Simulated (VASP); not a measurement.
Input of a VASP 6.6.1 run:

The input INCAR:

```
SYSTEM = Nb2S2N
PREC     = Accurate       ! precision mode
ENCUT    = 520            ! plane-wave cutoff, eV
EDIFF    = 1E-6           ! SCF threshold, eV
ISMEAR   = 0              ! smearing method
SIGMA    = 0.1            ! smearing width, eV
LREAL    = .False.        ! projectors in reciprocal space
LASPH    = .True.         ! aspherical terms in the spheres
NELM     = 100            ! most SCF steps
ALGO     = Normal         ! electronic algorithm
ISIF     = 2              ! what is computed and relaxed
LWAVE    = .False.        ! write WAVECAR
LCHARG   = .False.        ! write CHGCAR
LDIPOL   = .True.       
IDIPOL   = 3            
DIPOL    = 0.5 0.5 0.471
GGA      = PE             ! functional
IVDW     = 12             ! dispersion correction
NBANDS   = 30             ! bands
```

File KPOINTS:

```
Automatic mesh
0
Gamma
  9 9 1
  0 0 0
```

File POSCAR:

```
Nb2S2N
1.0
    3.1325495453      0.0000000000      0.0000000000
   -1.5662747726      2.7128674848      0.0000000000
    0.0000000000      0.0000000000     36.1122373112
Nb N S
2 1 2
Direct
    0.3333333333      0.6666666667      0.5068827968
    0.6666666667      0.3333333333      0.4346263018
    0.0000000000      0.0000000000      0.4707545493
    0.0000000000      0.0000000000      0.5527952376
    0.0000000000      0.0000000000      0.3887138610
```

Potentials or basis: VASP PAW PBE potentials, release 64 (Nb_sv, N, S).

Run with:

```sh
$ cat potpaw_PBE.64/Nb_sv/POTCAR potpaw_PBE.64/N/POTCAR potpaw_PBE.64/S/POTCAR > POTCAR
$ mpirun -np 1 vasp_std > vasp.out
```

**Question.** What does it give for the dispersion energy per atom?

**Answer.** -0.388 eV.

**Question.** Predict the largest force.

**Answer.** 0.044 eV/Å.

**Question.** What does it give for the band gap on the k mesh?

**Answer.** None (metal or under the smearing width).

Forces in eV/Å, atoms in the order of the input:
```
Nb   0.000  0.000  0.026
Nb   0.000  0.000 -0.026
N    0.000  0.000  0.000
S    0.000  0.000 -0.044
S    0.000  0.000  0.044
```

Run time: the PBE+D3(BJ) single point behind this (5 atoms in its input) took 2.8 min of wall time on one MPI rank of Intel Xeon Platinum 8488C (Sapphire Rapids). The host was shared with other jobs, which can slow a run.
